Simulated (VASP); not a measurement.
These are PBEsol GGA, VASP's PBE PAW potentials (set 64) (plane waves; VASP) values and carry that method's errors. For the alloy's cell: Numerical set-up: 400 eV cut-off, 7×7×2 Γ-centred mesh, tetrahedra with Blöchl corrections, potentials Ga_d Sb Al.

| end member | E (eV/atom) | V (Å³/atom) | gap (eV) |
|---|---|---|---|
| AlSb (zinc blende) | -4.4335 | 29.34 | 1.13 |
| GaSb (zinc blende) | -4.0769 | 28.50 | 0.02 |

An ordered cell with a fraction 0.25 of the second end member relaxes to

```yaml
crystal:
  lattice:
    - [0.00000, 3.07831, 3.07831]
    - [3.07831, 0.00000, 3.07831]
    - [12.30279, 12.30279, 0.01046]
  atoms:
    - { symbol: Ga, position: [0.00008, 0.00008, 0.99994] }
    - { symbol: Sb, position: [0.25158, 0.25158, 0.06132] }
    - { symbol: Sb, position: [0.25047, 0.25047, 0.31215] }
    - { symbol: Sb, position: [0.24968, 0.24968, 0.56274] }
    - { symbol: Sb, position: [0.24864, 0.24864, 0.81352] }
    - { symbol: Al, position: [0.00085, 0.00085, 0.24936] }
    - { symbol: Al, position: [0.99996, 0.99996, 0.50003] }
    - { symbol: Al, position: [0.99874, 0.99874, 0.75095] }
```

Unless said otherwise, spin-orbit coupling is left out, though it shifts the bands of the heavy elements here.

Problem. Estimate the mixing energy, the deviation from a linear volume and the gap.

Solution. Its energy is -4.3406 eV/atom, so the mixing energy is 4 meV/atom. The volume of 29.13 Å³/atom lies +0.0 % from the linear mean. The gap is 0.56 eV against a linear mean of 0.86 eV, a bowing parameter of 1.6 eV for this ordering. AlSb's gap is indirect (its conduction band minimum lies near X), while those of GaSb and the ordered cell are direct at Γ, so this bowing is that of the smallest gap and doesn't follow a single band edge.
